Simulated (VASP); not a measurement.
## A VASP study of Ba2SeS (PBE + D3): structure first, properties next

What structure does Ba2SeS take at this level, and what are its properties? The steps: rough relaxation of the start cell, relaxing cell and atoms (PBE + D3), single point with fields (PBE + D3), bands along the symmetry lines (PBE + D3), total and projected DOS (PBE + D3), core levels (PBE + D3), zone-centre phonons (PBE + D3) and elastic tensor by finite strains (PBE + D3). The cell is invented: it takes the structure of COD entry 9008600, BaS (space group 225 there), with some of its atoms replaced by other elements, volume scaled by an estimate. It may not be a known or stable phase. The atoms of the start are displaced at random from the sites of a R-3m cell.

Method: PBE with D3; plane waves and PAW (Ba_sv, Se, S); invented cell, in VASP 6.6.1.

**1. The structure**

Before any relaxation, the start is as follows. The structure is monoclinic, space group Cm (No. 8). That holds within 0.01 Å; VASP, at its tighter tolerance, finds 1 operation. The conventional cell has a = 7.871 Å, b = 4.544 Å, c = 7.871 Å, α = 90.00°, β = 109.47°, γ = 90.00°. Ba has 3 Se at 3.21 to 3.22 Å and 3 S at 3.21 Å nearest. Nearest to Ba lie 3 Se at 3.20 to 3.21 Å and 3 S at 3.21 to 3.24 Å. Nearest to Se lie 6 Ba at 3.20 to 3.22 Å. Nearest to S lie 6 Ba at 3.21 to 3.24 Å. It derives from BaS. it takes the structure of COD entry 9008600, BaS (space group 225 there), with some of its atoms replaced by other elements, volume scaled by an estimate. Farther neighbours and most contacts between anions are not listed. That group holds within 0.01 Å; judged at 0.001 Å it is P1 (No. 1).

**2. Rough relaxation of the start cell**

The start is only an estimate, so a cheap relaxation brings it near a minimum before any careful run. PBE, the usual starting point, adds the gradient of the density. A dispersion term adds the long-range attraction that semilocal functionals lack. D3 makes the C6 coefficients depend on coordination; zero damping switches the term off at short range.

File INCAR:

```
SYSTEM = Ba2SeS
PREC = Normal
ENCUT = 400
EDIFF = 1E-05
NELM = 60
ISMEAR = 0
SIGMA = 0.05
LREAL = .FALSE.
ALGO = Fast
GGA = PE
IVDW = 11
NBANDS = 22
LORBIT = 11
LWAVE = .FALSE.
LCHARG = .FALSE.
KPAR = 2
IBRION = 2
NSW = 40
ISIF = 3
EDIFFG = -0.04
```

File POSCAR:

```
Ba2SeS
1.0
    2.2720220000      1.3117530000      7.4203940000
   -2.2720220000      1.3117530000      7.4203940000
    0.0000000000     -2.6235050000      7.4203940000
Ba Se S
2 1 1
Direct
    0.7551370000      0.7478290000      0.7484160000
    0.2568650000      0.2419450000      0.2510150000
    0.5058240000      0.4955610000      0.4997700000
    0.0045410000     -0.0010690000     -0.0017960000
```

File KPOINTS:

```
Automatic mesh
0
Gamma
4 4 4
0 0 0
```

Potentials, in the order of the species: Ba_sv, Se and S (PBE family, release 64).

The run is started by

```console
$ mpirun -np 2 vasp_std
```

Output:

```text
[banner, memory and clock lines left out]
running    2 mpi-ranks, on    1 nodes
 distrk:  each k-point on    1 cores,    2 groups
 distr:  one band on    1 cores,    1 groups

 POSCAR found type information on POSCAR BaSeS
 POSCAR found :  3 types and       4 ions
 LDA part: xc-table for (Slater+PW92), standard interpolation
 POSCAR, INCAR and KPOINTS ok, starting setup
 FFT: planning ... GRIDC
 FFT: planning ... GRID_SOFT
 FFT: planning ... GRID
 WAVECAR not read
 entering main loop
       N       E                     dE             d eps       ncg     rms          rms(c)
DAV:   1     0.185181408510E+03    0.18518E+03   -0.11771E+04  1584   0.101E+03
DAV:   2    -0.798716791241E+01   -0.19317E+03   -0.18270E+03  2294   0.212E+02
DAV:   3    -0.199167125886E+02   -0.11930E+02   -0.11847E+02  2054   0.569E+01
DAV:   4    -0.202975729586E+02   -0.38086E+00   -0.38046E+00  2524   0.899E+00
DAV:   5    -0.203017753738E+02   -0.42024E-02   -0.42016E-02  1952   0.911E-01    0.650E+00
RMM:   6    -0.195108876068E+02    0.79089E+00   -0.16521E+00  1588   0.401E+00    0.449E+00
RMM:   7    -0.195351118785E+02   -0.24224E-01   -0.11230E+00  1662   0.329E+00    0.238E+00
RMM:   8    -0.195590603466E+02   -0.23948E-01   -0.26261E-01  1632   0.212E+00    0.729E-01
RMM:   9    -0.195462886036E+02    0.12772E-01   -0.84117E-02  1700   0.106E+00    0.238E-01
RMM:  10    -0.195489200989E+02   -0.26315E-02   -0.19218E-02  1938   0.455E-01    0.215E-01
RMM:  11    -0.195496336472E+02   -0.71355E-03   -0.35793E-03  1889   0.258E-01    0.133E-01
RMM:  12    -0.195496654263E+02   -0.31779E-04   -0.14425E-03  1908   0.135E-01    0.453E-02
RMM:  13    -0.195497109335E+02   -0.45507E-04   -0.42915E-04  1701   0.568E-02    0.324E-02
RMM:  14    -0.195497339001E+02   -0.22967E-04   -0.14967E-04  1605   0.363E-02    0.213E-02
RMM:  15    -0.195497317815E+02    0.21186E-05   -0.84954E-05  1516   0.340E-02
   1 F= -.20239467E+02 E0= -.20239467E+02  d E =-.202395E+02
 curvature:   0.00 expect dE= 0.000E+00 dE for cont linesearch  0.000E+00
 trial: gam= 0.00000 g(F)=  0.393E-01 g(S)=  0.100E+00 ort = 0.000E+00 (trialstep = 0.100E+01)
 search vector abs. value=  0.140E+00
 bond charge predicted
       N       E                     dE             d eps       ncg     rms          rms(c)
DAV:   1    -0.201585335118E+02   -0.60880E+00   -0.17043E+01  1620   0.243E+01    0.392E+00
RMM:   2    -0.197598158369E+02    0.39872E+00   -0.96767E-01  1693   0.566E+00    0.162E+00
RMM:   3    -0.196583554928E+02    0.10146E+00   -0.47177E-01  1685   0.358E+00    0.634E-01
RMM:   4    -0.196600762499E+02   -0.17208E-02   -0.49730E-02  1783   0.104E+00    0.485E-01
RMM:   5    -0.196608206293E+02   -0.74438E-03   -0.11809E-02  1863   0.536E-01    0.157E-01
RMM:   6    -0.196611784239E+02   -0.35779E-03   -0.23071E-03  2132   0.206E-01    0.128E-01
RMM:   7    -0.196612850571E+02   -0.10663E-03   -0.54204E-04  2353   0.954E-02    0.559E-02
RMM:   8    -0.196612936962E+02   -0.86391E-05   -0.26913E-04  2094   0.696E-02    0.210E-02
RMM:   9    -0.196612972595E+02   -0.35633E-05   -0.72136E-05  1577   0.345E-02
   2 F= -.20299890E+02 E0= -.20299890E+02  d E =-.604230E-01
[...]
3 F= -.20300492E+02 E0= -.20300492E+02  d E =-.610248E-01
[...]
4 F= -.20311531E+02 E0= -.20311531E+02  d E =-.110394E-01
 trial-energy change:   -0.011039  1 .order   -0.011077   -0.014222   -0.007932
 step:   2.2172(harm=  2.2172)  dis= 0.04303  next Energy=   -20.316570 (dE=-0.161E-01)
 bond charge predicted
       N       E                     dE             d eps       ncg     rms          rms(c)
DAV:   1    -0.196647726484E+02   -0.13735E-02   -0.17603E+00  1596   0.678E+00    0.729E-01
RMM:   2    -0.196625127697E+02    0.22599E-02   -0.65734E-02  1610   0.147E+00    0.233E-01
RMM:   3    -0.196614892222E+02    0.10235E-02   -0.97246E-03  1625   0.556E-01    0.122E-01
RMM:   4    -0.196615435481E+02   -0.54326E-04   -0.23252E-03  1917   0.224E-01    0.751E-02
RMM:   5    -0.196616124720E+02   -0.68924E-04   -0.35368E-04  2250   0.860E-02    0.366E-02
RMM:   6    -0.196616336288E+02   -0.21157E-04   -0.94569E-05  1929   0.407E-02    0.840E-03
RMM:   7    -0.196616369378E+02   -0.33089E-05   -0.26290E-05  1207   0.196E-02
   5 F= -.20316166E+02 E0= -.20316166E+02  d E =-.156741E-01
 curvature:  -1.22 expect dE=-0.240E-03 dE for cont linesearch -0.130E-04
 trial: gam= 0.06555 g(F)=  0.629E-04 g(S)=  0.134E-03 ort =-0.413E-03 (trialstep = 0.123E+01)
 search vector abs. value=  0.211E-03
 reached required accuracy - stopping structural energy minimisation
```

It took 3.3 min on 2 MPI ranks of Intel Xeon Platinum 8488C (Sapphire Rapids), shared host; peak memory 0.61 GiB.

Lines that name or quote the potential files are left out of all logs, and their timing lines are given in words.

From OUTCAR (step 2):

```text
ion  position               nearest neighbor table
   1  0.755  0.748  0.748-   3 3.21   4 3.21   4 3.21   4 3.21   3 3.21   3 3.22   2 4.53   2 4.53
                             2 4.54   2 4.55   2 4.56   2 4.56
   2  0.257  0.242  0.251-   3 3.20   4 3.21   4 3.21   3 3.21   3 3.21   4 3.24   1 4.53   1 4.53
                             1 4.54   1 4.55   1 4.56   1 4.56
   3  0.506  0.496  0.500-   2 3.20   1 3.21   2 3.21   2 3.21   1 3.21   1 3.22
   4  0.005  0.999  0.998-   1 3.21   2 3.21   2 3.21   1 3.21   1 3.21   2 3.24

  LATTYP: Found a trigonal (rhomboedric) cell.
 ALAT       =     7.8705163120
 COS(alpha) =     0.8333333544

 Subroutine GETGRP returns: Found  1 space group operations
 (whereof  1 operations were pure point group operations)

The static configuration has the point symmetry C_1 .

 Found     36 irreducible k-points:

   k-points           NKPTS =     36   k-points in BZ     NKDIM =     36   number of bands    NBANDS=     22

   dimension x,y,z NGX =    40 NGY =   40 NGZ =   40
   dimension x,y,z NGXF=    80 NGYF=   80 NGZF=   80

   ENCUT  =  400.0 eV  29.40 Ry    5.42 a.u.  12.83 12.83 12.83*2*pi/ulx,y,z

   NELECT =      32.0000    total number of electrons

 k-points in reciprocal lattice and weights: Automatic mesh
   0.00000000  0.00000000  0.00000000       0.016
   0.25000000  0.00000000  0.00000000       0.031
   0.00000000  0.25000000  0.00000000       0.031
   0.00000000  0.00000000  0.25000000       0.031
   0.50000000  0.00000000  0.00000000       0.016
   0.00000000  0.50000000  0.00000000       0.016
   0.00000000  0.00000000  0.50000000       0.016
   0.25000000  0.25000000  0.00000000       0.031
  -0.25000000 -0.00000000 -0.25000000       0.031
[...]
0.50000000  0.25000000 -0.25000000       0.031
   0.50000000  0.50000000  0.50000000       0.016

 Edisp (eV)   -0.64813

 average (electrostatic) potential at core
       1 -37.1287       2 -37.1329       3 -54.6901       4 -88.0035

 E-fermi :   1.5572

 k-point     1 :       0.0000    0.0000    0.0000
  band No.  band energies     occupation
    ...
     12       0.1781      2.00000
     13       0.1792      2.00000
     14       1.2961      2.00000
     15       1.3408      2.00000
     16       1.3448      2.00000
     17       4.5611      0.00000
     18       4.9801      0.00000
     19       4.9848      0.00000
     20       4.9955      0.00000
     21       5.8608      0.00000
    ...

 k-point     2 :       0.2500    0.0000    0.0000
  band No.  band energies     occupation
    ...
     12       0.0781      2.00000
     13       0.3336      2.00000
     14       0.6127      2.00000
     15       0.8951      2.00000
     16       1.0321      2.00000
     17       4.5513      0.00000
     18       5.5627      0.00000
     19       5.7172      0.00000
     20       6.0971      0.00000
     21       6.1335      0.00000
    ...

 k-point     3 :       0.0000    0.2500    0.0000
  band No.  band energies     occupation
    ...
     12       0.0787      2.00000
     13       0.3317      2.00000
     14       0.6094      2.00000
     15       0.8965      2.00000
     16       1.0363      2.00000
     17       4.5491      0.00000
     18       5.5694      0.00000
     19       5.7179      0.00000
     20       6.1088      0.00000
     21       6.1335      0.00000
    ...

 Edisp (eV)   -0.65453

  Total       0.04988     0.06528     0.05919     0.01102    -0.00996     0.01419
  in kB       0.57821     0.75671     0.68610     0.12768    -0.11545     0.16450
  external pressure =        0.67 kB  Pullay stress =        0.00 kB

  energy-cutoff  :      400.00
  volume of cell :      138.22
      direct lattice vectors                 reciprocal lattice vectors
     2.301559202  1.329729203  7.522728163     0.217107898  0.125431384  0.044335451
    -2.305432517  1.331104177  7.523671460    -0.217014928  0.125301777  0.044246617
    -0.000745894 -2.657691188  7.522644228    -0.000065758 -0.250751671  0.044343376

 POSITION                                       TOTAL-FORCE (eV/Angst)
 -----------------------------------------------------------------------------------
      0.01494      0.00907     16.86871         0.006717     -0.005849      0.009752
      0.02816     -0.00022      5.71256        -0.020878      0.013785      0.001188
      0.02105      0.00446     11.29271        -0.002869      0.002397     -0.001516
     -2.28950     -1.31948     15.05627         0.017030     -0.010333     -0.009424
 -----------------------------------------------------------------------------------
    total drift:                               -0.000641      0.000265      0.000919

  FREE ENERGIE OF THE ION-ELECTRON SYSTEM (eV)
  ---------------------------------------------------
  free  energy   TOTEN  =       -20.3161659697 eV

  energy  without entropy=      -20.3161659696  energy(sigma->0) =      -20.31616597

 reached required accuracy - stopping structural energy minimisation

 total charge
# of ion       s       p       d       tot
------------------------------------------
    1        2.010   5.617   0.273   7.899
    2        2.010   5.617   0.272   7.899
    3        1.436   2.451   0.003   3.890
    4        1.321   2.419   0.000   3.740
--------------------------------------------------
tot          6.776  16.104   0.548  23.428

[... 3 further parts left out ...]
```

CONTCAR:

```
Ba2SeS
   1.00000000000000
     2.3015592021503557    1.3297292027019103    7.5227281632343379
    -2.3054325167943590    1.3311041765568261    7.5236714596834249
    -0.0007458940575647   -2.6576911877244536    7.5226442278060697
  Ba              Se              S
     2     1     1
Direct
     0.7522621910277401    0.7442779000170185    0.7457408712400323
     0.2593535055576330    0.2466229628381056    0.2533684781368132
     0.5057974269509184    0.4956540426459000    0.4996371198490597
     0.0049538764637041    0.9977110944989812    0.9986585307740953
```

The gap is read on the k-mesh alone, so it is an upper bound where the band edges lie off the mesh. Harder data sets than Ba_sv exist (the GW ones), and pressures, volumes and forces can shift noticeably with them. This relaxation is a rough one on cheap settings, only to bring the start near its minimum.

Step by step:

```
step  energy less that of the first step (eV)  largest force (eV/Å)  pressure (GPa)  volume (Å³)
   1                                   0.0000                0.6507            2.01       132.69
   2                                  -0.0604                0.3032           -0.60       140.85
   3                                  -0.0610                0.3376           -0.38       140.04
   4                                  -0.0721                0.1935           -0.20       139.23
   5                                  -0.0767                0.0250            0.07       138.22
```

```
     cell as run  before  after  change
           a (Å)   7.871  7.979  +1.4 %
           b (Å)   7.871  7.981  +1.4 %
           c (Å)   7.871  7.978  +1.4 %
           β (°)   33.56  33.54  -0.0 %
volume (Å³/atom)   33.17  34.56  +4.2 %
```

The atoms that moved most (Å, as changes of fractional coordinates times the final cell):

```
atom      dx      dy      dz  length
 Ba2  -0.005   0.003   0.072   0.072
 Ba1   0.002  -0.001  -0.068   0.069
  S4   0.004  -0.002  -0.003   0.005
```

Final coordinates:

```xyz
4
Lattice="2.3016 1.3297 7.5227 -2.3054 1.3311 7.5237 -0.0007 -2.6577 7.5226" Properties=species:S:1:pos:R:3 pbc="T T T"
Ba    0.0149    0.0091   16.8687
Ba    0.0282   -0.0002    5.7126
Se    0.0211    0.0045   11.2927
S     0.0167    0.0071    0.0100
```

This step gave:

- electrons: 32
- bands: 22
- irreducible k-points: 36
- symmetry operations: 1
- free energy (TOTEN): -20.32 eV
- Fermi energy: 1.557 eV
- pressure: 0.06737 GPa
- metallic: no
- valence top at k: 0, 0, 0
- conduction bottom at k: 0.5, 0.5, 0
- least direct gap at k: 0.5, 0, 0.5
- SCF cycles over all ionic steps: 44
- gap on the k-mesh: 1.963 eV
- least direct gap on the k-mesh: 2.166 eV

It ends with a largest force of 0.025 eV/Å and a pressure of 0.07 GPa.

(Continued in part 2 of 5.)

[Lines on the potential files, build, host, timing and source positions are cut from VASP's logs without a mark.]

[Logs are printed without paths, hosts, clocks, repeated set-up lines and the standing remarks that a program may print on its own settings, such as how far it seeks lower states.]

[Hosts, paths, dates, database ids (printed as entryN), source tags and the programs' standing remarks are cut or masked in the printed files.]

[A measured line is paired with the nearest computed mode of its activity, which favours agreement.]

[In band tables of VASP the shares of atoms and orbitals are scaled to a sum of 1 inside the atoms' spheres.]
